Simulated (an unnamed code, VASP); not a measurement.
# Cross-check of V (V wire along [111], 4 atoms a period) between VASP and the unnamed code

Aim: how closely do two programs agree when they are given the same cell, functional and k mesh? Of the first pair: The structure shown is the start of the unnamed-code relaxation below; VASP solves that cell, so the two are compared at the walk's first step.

Calculated with the unnamed code; plane waves, with VASP 6.6.1 beside it; PBE.

## Step 1: Set-up

The cell holds 4 atoms: 4 V. Cell: a = 8.914 Å, b = 10.462 Å, c = 2.589 Å, α = 90.0°, β = 90.0°, γ = 90.0°. Vacuum lies along a and b. The structure's axis is c.

## Step 2: unnamed code: relaxation, PBE

The unnamed code runs on its PAW soft_1 files.

The two programs are compared at the cell with which this relaxation starts, whose forces are those of its first step.

Contents of input.yaml:

```yaml
crystal:
  lattice:
    - [8.914, 0.0, 0.0]
    - [0.0, 10.462, 0.0]
    - [0.0, 0.0, 2.5894159573]
  atoms:
    - { symbol: V, position: [0.381422481, 0.441661479, 0.0] }
    - { symbol: V, position: [0.381422481, 0.675013111, 0.333333333] }
    - { symbol: V, position: [0.618605483, 0.324985662, 0.333333333] }
    - { symbol: V, position: [0.618605483, 0.558337295, 0.666666667] }
kpoints:
  mp_grid: { grid: [1, 1, 31] }
scf:
  occupations: { method: fermi_dirac, width: 0.05 }
hamiltonian:
  xc: pbe
  pseudopotentials: { kind: paw, paw: { folder: soft_1 } }
relax:
  cell: { fix: [a, b, alpha, beta, gamma] }
  max_steps: 45
  f_tol: 0.03
```

On the command line:

```bash
$ dft run input.yaml --threads 4 --pin off --max-ram 16384MiB --backend cpu --events-out ev --progress --plain --runs-dir out
```

Numbers of over 12 decimals in the logs are rounded to 6 here.

The log of the run:

```text
Engine: dft, aarch64-unknown-linux-gnu
Pseudopotentials: kind: paw
Pseudopotential: V, paw, valence charge 13, recommended cutoff 420 eV (normal), soft_1/V.paw
Functional definition: PBE
  parameter kappa = 0.804
  parameter beta = 0.066725
  exchange = pbe_x(kappa = kappa, mu = beta*pi^2/3)
  correlation = pbe_c(beta = beta)
Crystal: 4 atoms, lattice volume = 241.484 Å³
Basis set: ecut = 420 eV, 4747 PW (Γ), exchange–correlation on 120×144×36 points (8 copies of the dense FFT grid, shifted against one another)
Bands: 32, of which v1, the nominal top of the filled ones, is band 26 counted from 1 (25 counted from 0)
Symmetry: 2 space group operations
Space group: P-1 (ITA 2), of the structure as read, at distance tolerance 6.2e-5 Å
k-points: 16 of 31
Non-local potential: V, projectors of the file, l = 0: 3, l = 1: 2, l = 2: 3, l = 3: 1
PAW form: soft (Blöchl's): semilocal exchange-correlation on the pseudo side does not see the compensation charge
PAW one-centre angular grid: V, 590 points (default); XC on 64 Gauss nodes
Initial density: superposition of atomic densities (neutral atoms: chi_scale 0, normalization atom)
Initial wavefunctions: pseudopotential atomic-orbital guess
Functional: x = pbe(κ = 0.804, μ = 0.219515), c = pbe(β = 0.066725)
SCF iter   1: F=—  HF=-11647.894556 eV  |F-HF|=—  |Δ(HF+E_count)|=         —  Δρ=5.72e-2  dr2=3.71e1  ethr=3.10e-3  ⟨swp⟩=8.2  Hψ=2363  notcnv=0
preconditioner: auto → LDOS  [metal: Δε(μ)=0.036 eV  Ē_g=2.717 eV  σ=0.050 eV  W_gap=0.17  n_scr=30 (ndim 8)  ℏωp=10.7 eV  f_vac=0.518  D(μ)=7.86/eV (n_scr^D=44)  β→1.0]
SCF iter   2: F=—  HF=-11649.121244 eV  |F-HF|=—  |Δ(HF+E_count)|=    1.23e0  Δρ=1.02e-1  dr2=9.91e1  ethr=3.10e-3  ⟨swp⟩=4.9  Hψ=1737  notcnv=0  recentre
SCF iter   3: F=—  HF=-11642.149654 eV  |F-HF|=—  |Δ(HF+E_count)|=    6.97e0  Δρ=2.16e-2  dr2=5.24e0  ethr=3.10e-3  ⟨swp⟩=4.9  Hψ=1560  notcnv=0
SCF iter   4: F=—  HF=-11641.421628 eV  |F-HF|=—  |Δ(HF+E_count)|=   7.28e-1  Δρ=1.79e-2  dr2=8.33e-1  ethr=3.10e-3  ⟨swp⟩=5.1  Hψ=1259  notcnv=0
SCF iter   5: F=—  HF=-11641.295432 eV  |F-HF|=—  |Δ(HF+E_count)|=   1.26e-1  Δρ=3.73e-3  dr2=6.72e-2  ethr=1.60e-3  ⟨swp⟩=2.9  Hψ=899  notcnv=0
SCF iter   6: F=—  HF=-11641.296738 eV  |F-HF|=—  |Δ(HF+E_count)|=   1.31e-3  Δρ=2.23e-3  dr2=3.31e-2  ethr=1.29e-4  ⟨swp⟩=2.3  Hψ=845  notcnv=0
SCF iter   7: F=—  HF=-11641.293029 eV  |F-HF|=—  |Δ(HF+E_count)|=   3.71e-3  Δρ=7.34e-4  dr2=1.94e-3  ethr=6.36e-5  ⟨swp⟩=2.0  Hψ=739  notcnv=0
SCF iter   8: F=—  HF=-11641.293841 eV  |F-HF|=—  |Δ(HF+E_count)|=   8.12e-4  Δρ=2.36e-4  dr2=2.24e-4  ethr=3.73e-6  ⟨swp⟩=2.0  Hψ=688  notcnv=0
SCF iter   9: F=—  HF=-11641.293957 eV  |F-HF|=—  |Δ(HF+E_count)|=   1.15e-4  Δρ=1.90e-4  dr2=1.61e-4  ethr=4.31e-7  ⟨swp⟩=2.8  Hψ=808  notcnv=0
SCF iter  10: F=—  HF=-11641.293958 eV  |F-HF|=—  |Δ(HF+E_count)|=   1.67e-6  Δρ=1.01e-4  dr2=3.75e-5  ethr=3.10e-7  ⟨swp⟩=1.8  Hψ=558  notcnv=0
SCF iter  11: F=—  HF=-11641.294176 eV  |F-HF|=—  |Δ(HF+E_count)|=   2.17e-4  Δρ=2.63e-5  dr2=2.89e-6  ethr=7.22e-8  ⟨swp⟩=1.7  Hψ=568  notcnv=0
SCF iter  12: F=-11641.294176 eV  HF=-11641.294176 eV  |F-HF|=1.51e-8  |Δ(HF+E_count)|=   2.82e-7  Δρ=2.76e-6  dr2=4.07e-8  ethr=1.92e-10  ⟨swp⟩=4.6  Hψ=2247  notcnv=0
SCF 1 converged in 12 iterations: F = -11641.294176 eV  dr2 = 4.07e-8
  greatest PAW one-centre occupation: 1.000 electrons in one spin orbital (limit 2), on the V atom at site 3 (counted from 0), in its partial waves of l = 0
relax step   1: F+E_penalty+E_count = -11641.29417592 eV  Δ(F+E_penalty+E_count) = +0.000e0 eV  max|allowed force component| = 1.672e0 eV/Å  Δτ_max = 0.0000 Å  P = -4.950 GPa  Ω = 241.484 Å³  fix = [a, b, alpha, beta, gamma]  reactions: a -3.521, b -4.805 GPa; alpha -0.032, beta -0.113, gamma -1.071 GPa/rad  (12 SCF iters, dr2 threshold 1.00e-7 eV, accepted)
[...]
relax step  22: F+E_penalty+E_count = -11642.26674508 eV  Δ(F+E_penalty+E_count) = -1.902e-4 eV  max|allowed force component| = 3.102e-2 eV/Å  Δτ_max = 0.0275 Å  P = -0.003 GPa  Ω = 221.897 Å³  energy of the carried Pulay correction = +2.816e-3 eV  fix = [a, b, alpha, beta, gamma]  reactions: a +0.069, b -0.083 GPa; alpha +0.003, beta +0.080, gamma -0.013 GPa/rad  (8 SCF iters, dr2 threshold 2.01e-7 eV, accepted)
[...]
relax step  23: F+E_penalty+E_count = -11642.26704192 eV  Δ(F+E_penalty+E_count) = -2.968e-4 eV  max|allowed force component| = 5.580e-3 eV/Å  Δτ_max = 0.0179 Å  P = -0.037 GPa  Ω = 221.433 Å³  energy of the carried Pulay correction = +2.885e-3 eV  fix = [a, b, alpha, beta, gamma]  reactions: a +0.010, b -0.127 GPa; alpha -0.001, beta +0.105, gamma +0.000 GPa/rad  (8 SCF iters, dr2 threshold 6.02e-8 eV, accepted)
[...]
relax step  24: F+E_penalty+E_count = -11642.26318589 eV  Δ(F+E_penalty+E_count) = +3.856e-3 eV  max|allowed force component| = 5.338e-3 eV/Å  Δτ_max = 0.0000 Å  P = -0.026 GPa  Ω = 221.433 Å³  fix = [a, b, alpha, beta, gamma]  reactions: a +0.022, b -0.113 GPa; alpha -0.001, beta +0.104, gamma +0.000 GPa/rad  stress off target by 1.22e-2 GPa on what of the cell is left free  SCF on the basis re-selected at this cell (its energy is not comparable with the rows above)  (10 SCF iters)
basis re-selected at this cell: Δ(F+E_penalty+E_count) = +3.856e-3 eV, ΔP = +0.011 GPa vs the last step (what re-selecting the basis moved, of the pressure what is left beyond the Pulay correction that the steps carried, after the strain that the cell walked since its last selection, with what the two solves' SCF thresholds leave and, on support functions, any second-order correction that the steps lacked; it is no measure of the basis error at this ecutwfc). The dense FFT grid was sized anew with the basis: this SCF ran on 60×72×16 points, the steps before it on 60×72×18, so part of this shift can come from that change (see relax.cell in the input reference). [rest of the remark cut]
SCF converged after 10 iterations
Free energy (F): -11642.263186 eV
Harris-Foulkes:  -11642.263186 eV  (|F-HF|=5.46e-12)
Internal energy: -11642.188702 eV  (E = F + TS)
E sigma→0 (E₀):  -11642.225944 eV
Entropy (-TS):   -0.074484 eV (-18.621 meV/atom)
Fermi energy:    1.364083 eV
--- Per-component energies (eV) ---
  E_band       = -1373.779626
  E_kinetic    = 1183.957349
  E_local      = -18728.480857  (includes V_loc(G=0)·N_el)
  E_nonlocal   = 342.893712
  E_hartree    = 8631.293464
  E_xc         = -453.986917
  E_vxc        = -573.703716  (∫ρ·V_xc dr)
  E_paw        = -4509.310817  (= ΣΔE_a)
  E_vpaw       = -861.037251  (= ΣTr[D̂ρ^β])
  E_aug_tail   = 0.004368  (compensation charges beyond the density's cutoff)
  E_ewald      = 1891.440996
  E_smearing   = -0.074484  (= −TS)
  E_closure    = 0.000000  (closes the sum)
  Σ components = -11642.263186   (vs F -11642.263186, Δ=0.00e0)
--- Forces (eV/Å), atoms counted from 1 ---
  atom   1  V     -0.00076027     0.00068467     0.00533751
  atom   2  V      0.00161970     0.00056552     0.00036297
  atom   3  V     -0.00161970    -0.00056552    -0.00036297
  atom   4  V      0.00076027    -0.00068467    -0.00533751
  max |Σ_I F_I| component: 1.08e-19 eV/Å
--- Stress (GPa, compression-positive) ---
        0.022494      -0.000106      -0.103644
       -0.000106      -0.112832       0.000925
       -0.103644       0.000925       0.012240
  P = ⅓ Tr σ = -0.0260 GPa (-0.260 kbar)
--- Relaxed structure (23 steps of the walk, 23 accepted, 1 SCFs on fresh bases) ---
  F+E_penalty+E_count = -11642.26318589 eV   max|allowed force component| = 5.338e-3 eV/Å   (the final SCF, on the basis selected at the relaxed cell)
  cell:  # Å, volume = 221.4330 Å³
    - [8.914, 0, 0]
    - [0, 10.462, 0]
    - [0, 0, 2.374407]
  atoms:
    - { symbol: V, position: [0.365672, 0.496376, -0.00393511] }
    - { symbol: V, position: [0.493037, 0.682909, 0.332168] }
    - { symbol: V, position: [0.506991, 0.317091, 0.334499] }
    - { symbol: V, position: [0.634356, 0.503624, 0.670602] }
```

Wall time 48 s (4 threads of Arm Neoverse V2, shared host); peak memory 0.59 GiB.

Reading the cycles: dr2 is the Hartree energy of the density residual (eV), the measure of convergence; HF is the Harris–Foulkes estimate of the energy, which meets the free energy F at convergence.

## Step 3: VASP: single point, PBE, start cell, pair 1

The same cell, functional, mesh and smearing now go to VASP, with its own data sets.

Lines of VASP's logs that name or quote its potential files are left out.

Contents of INCAR:

```
SYSTEM = V
PREC = Accurate
ENCUT = 400
EDIFF = 1E-06
NELM = 120
ISMEAR = -1
SIGMA = 0.05
LREAL = .FALSE.
ALGO = Normal
GGA = PE
NBANDS = 32
LASPH = .TRUE.
LORBIT = 11
LWAVE = .FALSE.
LCHARG = .FALSE.
ISIF = 2
GGA_COMPAT = .FALSE.
KPAR = 2
```

Contents of POSCAR:

```
V
1.0
    8.9140000000      0.0000000000      0.0000000000
    0.0000000000     10.4620000000      0.0000000000
    0.0000000000      0.0000000000      2.5894160000
V
4
Direct
    0.3814224815      0.4416621105      0.0000000000
    0.3814224815      0.6750137641      0.3333334621
    0.6186054521      0.3249862359      0.3333334621
    0.6186054521      0.5583378895      0.6666665379
```

Contents of KPOINTS:

```
Automatic mesh
0
Gamma
1 1 31
0 0 0
```

The projector-augmented-wave data sets are V_sv (PBE family, release 64).

On the command line:

```bash
$ mpirun -np 2 vasp_std
```

The log of the run:

```text
[banner, memory and clock lines left out]
running    2 mpi-ranks, on    1 nodes
 distrk:  each k-point on    1 cores,    2 groups
 distr:  one band on    1 cores,    1 groups

 POSCAR found type information on POSCAR V
 POSCAR found :  1 types and       4 ions
 LDA part: xc-table for (Slater+PW92), standard interpolation
 POSCAR, INCAR and KPOINTS ok, starting setup
 FFT: planning ... GRIDC
 FFT: planning ... GRID_SOFT
 FFT: planning ... GRID
 WAVECAR not read
 entering main loop
       N       E                     dE             d eps       ncg     rms          rms(c)
DAV:   1     0.462107248598E+03    0.46211E+03   -0.30243E+04  1552   0.117E+03
DAV:   2    -0.137198024646E+02   -0.47583E+03   -0.46922E+03  1096   0.429E+02
DAV:   3    -0.334308522289E+02   -0.19711E+02   -0.19262E+02  1424   0.854E+01
DAV:   4    -0.341084066031E+02   -0.67755E+00   -0.66460E+00  1352   0.129E+01
DAV:   5    -0.341360231320E+02   -0.27617E-01   -0.27470E-01  1392   0.212E+00    0.246E+01
DAV:   6    -0.387940469895E+02   -0.46580E+01   -0.11474E+02  1440   0.597E+01    0.357E+01
DAV:   7    -0.355078865776E+02    0.32862E+01   -0.23915E+02  1528   0.528E+01    0.322E+01
DAV:   8    -0.283837209996E+02    0.71242E+01   -0.75596E+01  1480   0.295E+01    0.815E+00
DAV:   9    -0.278696792691E+02    0.51404E+00   -0.28710E+00  1392   0.903E+00    0.409E+00
DAV:  10    -0.277218631039E+02    0.14782E+00   -0.22115E-01  1296   0.319E+00    0.253E+00
DAV:  11    -0.276383210840E+02    0.83542E-01   -0.39877E-01  1288   0.482E+00    0.573E-01
DAV:  12    -0.276426411668E+02   -0.43201E-02   -0.74568E-02  1352   0.154E+00    0.651E-01
DAV:  13    -0.276415566730E+02    0.10845E-02   -0.15287E-02  1232   0.958E-01    0.207E-01
DAV:  14    -0.276432979369E+02   -0.17413E-02   -0.20286E-03  1368   0.242E-01    0.103E-01
DAV:  15    -0.276458177074E+02   -0.25198E-02   -0.16771E-03  1192   0.204E-01    0.438E-02
DAV:  16    -0.276466498933E+02   -0.83219E-03   -0.46118E-04  1280   0.106E-01    0.290E-02
DAV:  17    -0.276467134414E+02   -0.63548E-04   -0.73579E-05  1400   0.544E-02    0.134E-02
DAV:  18    -0.276467216605E+02   -0.82190E-05   -0.15120E-05   952   0.254E-02    0.495E-03
DAV:  19    -0.276467281489E+02   -0.64884E-05   -0.48953E-06   960   0.147E-02    0.452E-03
DAV:  20    -0.276467283673E+02   -0.21837E-06   -0.17120E-06   888   0.992E-03
   1 F= -.27646728E+02 E0= -.27597721E+02  d E =-.980153E-01
```

Hardware: 2 MPI ranks of Intel Xeon Platinum 8375C at 2.90GHz (Ice Lake), shared host.

[end of part 1 of 2]

[Lines on the potential files, build, host, timing and source positions are cut from VASP's logs without a mark.]

[Logs are printed without paths, hosts, clocks, repeated set-up lines and the standing remarks that a program may print on its own settings, such as how far it seeks lower states.]

[Hosts, paths, dates, database ids (printed as entryN), source tags and the programs' standing remarks are cut or masked in the printed files.]

[VASP runs that did not converge can be left out without a line of their own.]
